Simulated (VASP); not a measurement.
Input:

```
CELL_PARAMETERS angstrom
      0.04978     2.48888     2.48888
      2.48888     0.04978     2.48888
      2.53866     2.53866     0.00000
ATOMIC_POSITIONS crystal
  Eu 0.00000 0.00000 0.00000
  O  0.50000 0.50000 0.50000
```

Level of theory: PBE GGA, VASP's PBE PAW potentials (set 64) (plane waves; VASP). Run with 600 eV cut-off, 8×8×8 Γ-centred mesh, Gaussian smearing of 0.050 eV, potentials Eu_2 O.

The 4f electrons are frozen in the core of the lanthanide potential, so 4f levels, which can set the real gap, and their magnetism are missing.

### Question
Give the stress tensor in GPa (positive for a compressed cell).

### Answer

```
-0.13  -2.22   0.00
-2.22  -0.13   0.00
 0.00   0.00  -0.21
```
The pressure is its mean diagonal, -0.16 GPa.

The compound is EuO in the rock salt structure. This cell was strained or had an atom moved on purpose.
